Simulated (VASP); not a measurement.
```xyz
4
Lattice="-1.8579 1.8579 3.2516 1.8579 -1.8579 3.2516 1.8579 1.8579 -3.2516" Properties=species:S:1:pos:R:3 pbc="T T T"
Pm    -0.0074     0.0076    -0.0259
F     -0.0016     1.8654     1.6473
F      1.8431    -0.0108     1.6159
F      0.0238    -0.0043     3.2658
```

These are PBEsol GGA, VASP's PBE PAW potentials (set 64) (plane waves; VASP) values and carry that method's errors. Run with 400 eV cut-off, 5×5×6 Γ-centred mesh, Fermi-Dirac smearing of 0.010 eV, potentials Pm F.

At this cut-off the stress carries a Pulay error, which pulls relaxed volumes low. The run has a spin-polarised start. Other spin orders were not tried in this run.

Question: What does the run give for the cell moment, energy per atom (σ→0), pressure, largest force?

Answer: 
| Item | Value |
|---|---|
| cell moment | 4.00 μB |
| energy per atom (σ→0) | -7.266 eV/atom |
| pressure | -14.62 GPa |
| largest force | 0.163 eV/Å |

Question: Give the moment on each site (PAW-sphere projection).

Answer: 
```tsv
site	moment (μB)
Pm1	3.96
F2	-0.03
F3	-0.03
F4	-0.03
```

Of the total energy, only differences to runs with the same potentials and settings are physical.

The structure is a hypothetical body-centred tetragonal PmF3 from a computed database, not the tysonite-type phase that the real compound takes. The cell was not relaxed at this level, atoms are displaced from their ideal sites.
